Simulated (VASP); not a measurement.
Level of theory: PBE GGA, VASP's PBE PAW potentials (set 64) (plane waves; VASP).

A VASP calculation is set up with these files.

### INCAR
```
# general
SYSTEM =TiSe2
PREC   =Accurate
ENCUT  =400
LREAL  =.FALSE.
LASPH  =.TRUE.

# electronic loop
EDIFF  =1E-6
NELM   =100
ALGO   =Normal
LMAXMIX=4

# smearing
ISMEAR =1
SIGMA  =0.1

# functional
GGA    =PE

# ions
ISIF   =2

# output
LWAVE  =.FALSE.
LCHARG =.FALSE.
```

KPOINTS:
```
K-points
0
gamma
8 8 4
0 0 0
```

**POSCAR**
```
TiSe2
1
    1.7700000000    -3.0657300000     0.0000000000
    1.7700000000     3.0657300000     0.0000000000
    0.0000000000     0.0000000000     6.0100000000
Ti Se
1 2
Direct
  0.0000000000   0.0000000000   0.0000000000
  0.3333330000   0.6666670000   0.2550000000
  0.6666670000   0.3333330000   0.7450000000
```

POTCAR, in this order: Ti_sv Se (PBE.64 set). Program: vasp_std.

Output of the run:

### OSZICAR
```
       N       E                     dE             d eps       ncg     rms          rms(c)
DAV:   1     0.177321787555E+03    0.17732E+03   -0.10233E+04  1120   0.122E+03
DAV:   2    -0.397172382656E+01   -0.18129E+03   -0.17986E+03  1224   0.333E+02
DAV:   3    -0.208346572184E+02   -0.16863E+02   -0.16670E+02  1744   0.942E+01
DAV:   4    -0.212454637530E+02   -0.41081E+00   -0.41066E+00  1392   0.151E+01
DAV:   5    -0.212588353006E+02   -0.13372E-01   -0.13371E-01  1784   0.226E+00    0.125E+01
DAV:   6    -0.198726718025E+02    0.13862E+01   -0.47616E+01  1504   0.489E+01    0.115E+01
DAV:   7    -0.184831472753E+02    0.13895E+01   -0.30325E+01  1592   0.358E+01    0.500E+00
DAV:   8    -0.182441297577E+02    0.23902E+00   -0.44345E+00  1424   0.153E+01    0.230E+00
DAV:   9    -0.181736759649E+02    0.70454E-01   -0.58066E-01  1416   0.555E+00    0.425E-01
DAV:  10    -0.181755019886E+02   -0.18260E-02   -0.27140E-02  1408   0.127E+00    0.269E-01
DAV:  11    -0.181759313181E+02   -0.42933E-03   -0.27007E-02  1608   0.102E+00    0.247E-01
DAV:  12    -0.181748143446E+02    0.11170E-02   -0.54627E-03  1528   0.473E-01    0.616E-02
DAV:  13    -0.181747916270E+02    0.22718E-04   -0.17257E-04  1432   0.847E-02    0.186E-02
DAV:  14    -0.181747895825E+02    0.20445E-05   -0.23647E-05  1616   0.255E-02    0.847E-03
DAV:  15    -0.181747893643E+02    0.21824E-06   -0.83853E-06  1392   0.172E-02
   1 F= -.18174789E+02 E0= -.18174291E+02  d E =-.149579E-02
```

File OUTCAR:
```
------------------------ aborting loop because EDIFF is reached ----------------------------------------
  FORCE on cell =-STRESS in cart. coord.  units (eV):
  Direction    XX          YY          ZZ          XY          YZ          ZX
  --------------------------------------------------------------------------------------
  Total        0.2690065      0.2690065      0.8000583      0.0000000      0.0000000      0.0000000
  in kB        6.6078734      6.6078737     19.6526257      0.0000000      0.0000000      0.0000000
  external PRESSURE =      10.9561243 kB  Pullay stress =       0.0000000 kB
  volume of cell :       65.22
      direct lattice vectors                 reciprocal lattice vectors
     1.770000000 -3.065730000  0.000000000     0.282485876 -0.163093293  0.000000000
     1.770000000  3.065730000  0.000000000     0.282485876  0.163093293  0.000000000
     0.000000000  0.000000000  6.010000000     0.000000000  0.000000000  0.166389351
  FREE ENERGIE OF THE ION-ELECTRON SYSTEM (eV)
  ---------------------------------------------------
  free  energy   TOTEN  =       -18.1747893643 eV

  energy  without entropy=      -18.1732935788  energy(sigma->0) =      -18.17429077
```
(Selected blocks of OUTCAR.)

The compound is TiSe2 in the 1T layered structure. The cell was not relaxed at this level. The run is one of a series of settings (KPOINTS 8×8×4 Γ-centred mesh against the base run), some of them coarse on purpose.
